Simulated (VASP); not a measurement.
Input for VASP

POSCAR:
```
Re
1
    1.4076000000    -2.4380350000     0.0000000000
    1.4076000000     2.4380350000     0.0000000000
    0.0000000000     0.0000000000     4.5492000000
Re
2
Direct
  0.3657045864   0.7195469056   0.2500000000
  0.6666670000   0.3333330000   0.7500000000
```

File KPOINTS:
```
Automatic mesh
0
Gamma
11 11 6
0 0 0
```

**INCAR**
```
SYSTEM = Re
PREC = Accurate
ENCUT = 400
EDIFF = 1E-6
NELM = 100
ALGO = Normal
LREAL = .FALSE.
LASPH = .TRUE.
ISMEAR = 1
SIGMA = 0.1
GGA = PE
LMAXMIX = 6
LWAVE = .FALSE.
LCHARG = .FALSE.
ISIF = 2
IBRION = 2
NSW = 0
EDIFFG = -0.01
```

POTCAR, in this order: Re (PBE.64 set). Program: vasp_std.

Does this input run properly? What does VASP do?

There is a fault: NSW = 0, so the ions never move. The run ends without an error. Against the sound run, the energy per atom (σ→0) goes up by 0.016 eV/atom; the pressure increases by 0.65 GPa; the largest force increases by 0.485 eV/Å.

File standard output:
```
 POSCAR found type information on POSCAR Re
 POSCAR found :  1 types and       2 ions
 Reading from existing POTCAR
 Reading from existing POTCAR
 LDA part: xc-table for (Slater+PW92), standard interpolation
 POSCAR, INCAR and KPOINTS ok, starting setup
 WAVECAR not read
 entering main loop
       N       E                     dE             d eps       ncg     rms          rms(c)
DAV:   1     0.176611573336E+02    0.17661E+02   -0.60388E+03 10447   0.140E+03
DAV:   2    -0.220812784833E+02   -0.39742E+02   -0.34316E+02  9368   0.322E+02
DAV:   3    -0.260248774929E+02   -0.39436E+01   -0.32871E+01  9767   0.141E+02
DAV:   4    -0.262466201926E+02   -0.22174E+00   -0.19599E+00  9635   0.177E+01
DAV:   5    -0.262570794796E+02   -0.10459E-01   -0.95582E-02  9618   0.256E+00    0.382E+01
DAV:   6    -0.251081630143E+02    0.11489E+01   -0.12944E+00 10060   0.350E+01    0.143E+01
DAV:   7    -0.247611144230E+02    0.34705E+00   -0.75979E-01 10388   0.258E+01    0.887E-01
DAV:   8    -0.247460463005E+02    0.15068E-01   -0.16681E-02 10675   0.211E+00    0.341E-01
DAV:   9    -0.247455805159E+02    0.46578E-03   -0.37697E-04 10133   0.161E-01    0.435E-02
DAV:  10    -0.247455989326E+02   -0.18417E-04   -0.56162E-05  9464   0.728E-02    0.857E-03
DAV:  11    -0.247455974987E+02    0.14338E-05   -0.56953E-07  5149   0.181E-02    0.302E-03
DAV:  12    -0.247455964971E+02    0.10017E-05   -0.18343E-07  4769   0.154E-02    0.457E-03
DAV:  13    -0.247455964917E+02    0.53872E-08   -0.96617E-08  4508   0.152E-02
   1 F= -.24745596E+02 E0= -.24745184E+02  d E =-.123687E-02
```

File OUTCAR:
```
------------------------ aborting loop because EDIFF is reached ----------------------------------------
  FORCE on cell =-STRESS in cart. coord.  units (eV):
  Direction    XX          YY          ZZ          XY          YZ          ZX
  --------------------------------------------------------------------------------------
  Total       -2.7743635     -2.8773100     -2.7866654      0.2515611      0.0000000      0.0000000
  in kB     -142.3605720   -147.6430530   -142.9918177     12.9083223      0.0000000      0.0000000
  external PRESSURE =    -144.3318142 kB  Pullay stress =       0.0000000 kB
  volume of cell :       31.22
      direct lattice vectors                 reciprocal lattice vectors
     1.407600000 -2.438035000  0.000000000     0.355214550 -0.205083192  0.000000000
     1.407600000  2.438035000  0.000000000     0.355214550  0.205083192  0.000000000
     0.000000000  0.000000000  4.549200000     0.000000000  0.000000000  0.219818869
 POSITION                                       TOTAL-FORCE (eV/Angst)
 -----------------------------------------------------------------------------------
      1.52760      0.86268      1.13730        -0.441276     -0.202929     -0.000000
      1.40760     -0.81268      3.41190         0.441276      0.202929      0.000000
 -----------------------------------------------------------------------------------
    total drift:                               -0.000001      0.000005     -0.000000
  FREE ENERGIE OF THE ION-ELECTRON SYSTEM (eV)
  ---------------------------------------------------
  free  energy   TOTEN  =       -24.7455964917 eV

  energy  without entropy=      -24.7443596234  energy(sigma->0) =      -24.74518420
```
(Selected blocks of OUTCAR.)

To mend it, set NSW = 40.

The mended run (PBE GGA, plane waves, VASP's PBE PAW potentials (set 64)) converges, and its OSZICAR ends with
```
   7 F= -.24777497E+02 E0= -.24777445E+02  d E =-.547077E-04
```

The compound is Re in the hcp structure. The cell was not relaxed at this level, atoms are displaced from their ideal sites.
